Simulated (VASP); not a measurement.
## A VASP 6.6.1 single-point calculation on NaCl

INCAR

```
NBANDS = 14
LWAVE = .FALSE.
IBRION = -1
ENCUT = 150
SIGMA = 0.02
LREAL = .FALSE.
EDIFF = 1E-7
NSW = 0
LCHARG = .FALSE.
PREC = Accurate
GGA = PE
ISIF = 2
NELM = 85
LASPH = .TRUE.
ISMEAR = -1
```

KPOINTS

```
KPOINTS created by Atomic Simulation Environment
0
Gamma
8 8 8
0 0 0
```

POSCAR

```
Na Cl
 1.0000000000000000
     0.0000000000000000    2.8867797900999999    2.8867797900999999
     2.8867797900999999    0.0000000000000000    2.8867797900999999
     2.8867797900999999    2.8867797900999999    0.0000000000000000
 Na  Cl
   1   1
Cartesian
  0.0000000000000000  0.0000000000000000  0.0000000000000000
  2.8867797900999999  2.8867797900999999  2.8867797900999999
```

The recommended PBE PAW datasets give the neutral cell 14 valence electrons.

Command

```
mpirun -np 1 vasp_std
```

OSZICAR

```
N       E                     dE             d eps       ncg     rms          rms(c)
DAV:   1     0.352993769148E+02    0.35299E+02   -0.42544E+03   972   0.348E+02
DAV:   2    -0.228616717039E+01   -0.37586E+02   -0.36937E+02  1016   0.122E+02
DAV:   3    -0.306892608635E+01   -0.78276E+00   -0.78225E+00   956   0.183E+01
DAV:   4    -0.307175553480E+01   -0.28294E-02   -0.28294E-02  1058   0.115E+00
DAV:   5    -0.307177150575E+01   -0.15971E-04   -0.15971E-04   920   0.886E-02    0.301E+01
DAV:   6    -0.253175742506E+01    0.54001E+00   -0.57486E-01   950   0.806E+00    0.180E+01
DAV:   7    -0.249430045577E+01    0.37457E-01   -0.44988E-01   914   0.694E+00    0.719E-01
DAV:   8    -0.248114760492E+01    0.13153E-01   -0.35759E-02   914   0.170E+00    0.115E-01
DAV:   9    -0.248123580971E+01   -0.88205E-04   -0.64477E-04   950   0.230E-01    0.855E-02
DAV:  10    -0.248141759903E+01   -0.18179E-03   -0.33288E-04   926   0.130E-01    0.561E-02
DAV:  11    -0.248141621259E+01    0.13864E-05   -0.19728E-05   992   0.253E-02    0.437E-02
DAV:  12    -0.248141406878E+01    0.21438E-05   -0.71963E-06   968   0.264E-02    0.206E-03
DAV:  13    -0.248141409613E+01   -0.27353E-07   -0.10043E-07   992   0.209E-03
   1 F= -.24814141E+01 E0= -.24814141E+01  d E =-.325775E-12
```

It converged. Results: gap between bands v and c on the k mesh 4.47 eV; least direct gap on the k mesh 4.47 eV; pressure -137.0 GPa. Band v is the last that the valence electrons fill when counted band by band, and c is the next.

Q: Why shouldn't this run be trusted?

A: Cutoff far too low. On sound settings PBE gives a gap of 4.85 eV on its mesh and a pressure of -0.9 GPa for the intended cell. This run's energy (σ→0) differs from it by 2146 meV an atom.

Run time: the VASP run behind this (2 atoms in its input) needed 2.4 s (wall time) on one MPI rank of Intel Xeon Platinum 8488C. The host was shared, so the time is rough.
